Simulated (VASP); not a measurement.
A run of VASP 6.6.1:

The input INCAR:

```
SYSTEM = K2PdC2
  ALGO = Fast
  EDIFF = 1E-7
  ENCUT = 520
  GGA = PE
  ISIF = 2
  ISMEAR = 0
  LASPH = .True.
  LCHARG = .False.
  LREAL = .False.
  LWAVE = .False.
  NBANDS = 26
  NELM = 100
  PREC = Accurate
  SIGMA = 0.0311
```

Contents of KPOINTS:

```
k-points
0
Gamma
  6 6 5
  0 0 0
```

The input POSCAR:

```
K2PdC2
1.0
    2.5961670000      4.4966920000      0.0000000000
   -2.5961670000      4.4966920000      0.0000000000
    0.0000000000      0.0000000000      5.1251770000
C K Pd
2 2 1
Direct
    0.0000000000      0.0000000000      0.3809000000
    0.0000000000      0.0000000000      0.6191000000
    0.3333000000      0.3334000000      0.2775000000
    0.6667000000      0.6666000000      0.7225000000
    0.0000000000      0.0000000000      0.0000000000
```

Potentials or basis: VASP PAW PBE potentials, release 64 (C, K_sv, Pd).

Launch:

```sh
$ cat potpaw_PBE.64/C/POTCAR potpaw_PBE.64/K_sv/POTCAR potpaw_PBE.64/Pd/POTCAR > POTCAR
$ mpirun -np 1 vasp_std > vasp.out
```

Hardware: 1 thread of AMD EPYC 9R45 96-Core Processor (Zen 5), with other jobs on the host.

Q: How long does it take, and how much memory?

A: Run time: 3.8 min on 1 thread of AMD EPYC 9R45 96-Core Processor (Zen 5) (shared host), peak memory 0.32 GiB. Counts: scf iterations 24, k points 55.
